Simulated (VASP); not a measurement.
VASP runs on ZnSe (space group F-43m) share one base input (PBE GGA, plane waves, VASP's PBE PAW potentials (set 64)) and change the settings named in each case.

**KPOINTS**
```
Automatic mesh
0
Gamma
5 5 5
0 0 0
```

### INCAR
```
! general
SYSTEM  = ZnSe
PREC    = Accurate
ENCUT   = 300   ! plane-wave cut-off (eV)
LREAL   = .FALSE.   ! projection in real space or not
LASPH   = .TRUE.

! electronic loop
EDIFF   = 1E-6   ! SCF stop (eV)
NELM    = 100   ! most electronic steps
ALGO    = Normal   ! blocked Davidson
LMAXMIX = 4   ! l cut-off of mixed one-centre charges

! smearing
ISMEAR  = 0
SIGMA   = 0.01

! functional
GGA     = PE   ! PBE

! ions
ISIF    = 2

! output
LWAVE   = .FALSE.
LCHARG  = .FALSE.
```

POSCAR:
```
ZnSe
1.0
  0.0000000000   2.8324450000   2.8324450000
  2.8324450000   0.0000000000   2.8324450000
  2.8324450000   2.8324450000   0.0000000000
Zn Se
1 1
Cart
  0.0000000000   0.0000000000   0.0000000000
  4.2486675000   4.2486675000   4.2486675000
```

POTCAR, in this order: Zn Se (PBE.64 set). Program: vasp_std.

| change | E(σ→0) (eV/atom) | pressure (GPa) |
|---|---|---|
| base run | -3.0001 | 2.45 |
| GGA_COMPAT = .FALSE., LNONCOLLINEAR = .TRUE., LSORBIT = .TRUE., MAGMOM = 0.0 0.0 0.0 0.0 0.0 0.0, program vasp_ncl | -3.0112 | 2.46 |
| GGA removed, GGA_COMPAT = .FALSE., LNONCOLLINEAR = .TRUE., LSORBIT = .TRUE., MAGMOM = 0.0 0.0 0.0 0.0 0.0 0.0, POTCAR Zn Se (LDA.64 set), program vasp_ncl | -3.6768 | (withheld) |
| AEXX = 0.25, HFSCREEN = 0.2, ISYM = 3, LHFCALC = .TRUE., PRECFOCK = Fast, KPOINTS 2×2×2 Γ-centred mesh | -3.0985 | 6.53 |
| KPOINTS 2×2×2 Γ-centred mesh | -2.2713 | 8.21 |
| AEXX = 0.25, HFSCREEN = 0.2, ISYM = 3, LHFCALC = .TRUE., PRECFOCK = Fast, KPOINTS 3×3×3 Γ-centred mesh | -3.6021 | 2.36 |
| KPOINTS 3×3×3 Γ-centred mesh | -2.8683 | 3.68 |
| AEXX = 0.25, HFSCREEN = 0.2, ISYM = 3, LHFCALC = .TRUE., PRECFOCK = Fast, KPOINTS 4×4×4 Γ-centred mesh | -3.6935 | (withheld) |
| KPOINTS 4×4×4 Γ-centred mesh | -2.9756 | 2.70 |
| AEXX = 0.25, HFRCUT = -1, ISYM = 3, LHFCALC = .TRUE., PRECFOCK = Fast, KPOINTS 2×2×2 Γ-centred mesh | -3.3098 | 6.27 |
| KPOINTS 2×2×2 Γ-centred mesh | -2.2713 | 8.21 |
| AEXX = 0.25, HFRCUT = -1, ISYM = 3, LHFCALC = .TRUE., PRECFOCK = Fast, KPOINTS 3×3×3 Γ-centred mesh | -3.8636 | 2.11 |
| KPOINTS 3×3×3 Γ-centred mesh | -2.8683 | 3.68 |

Question: What belongs in the gaps?

Answer: 
- AEXX = 0.25, HFSCREEN = 0.2, ISYM = 3, LHFCALC = .TRUE., PRECFOCK = Fast, KPOINTS 4×4×4 Γ-centred mesh, pressure (GPa): 1.46
- GGA removed, GGA_COMPAT = .FALSE., LNONCOLLINEAR = .TRUE., LSORBIT = .TRUE., MAGMOM = 0.0 0.0 0.0 0.0 0.0 0.0, POTCAR Zn Se (LDA.64 set), program vasp_ncl, pressure (GPa): -2.96

Energies of different potentials or functionals have different zeros.  At 300 eV the pressure can carry a Pulay error.

Left out are runs that ran out of time, are held back, or changed the cell or the kind of run, fixed moments of cells without a moment, rows past the twelfth, gaps on odd meshes, pressures of charged cells and columns that move by less than the noise.

The structure comes from a computed database's ZnSe entry; how it stands against other phases isn't given here. The cell was not relaxed at this level.
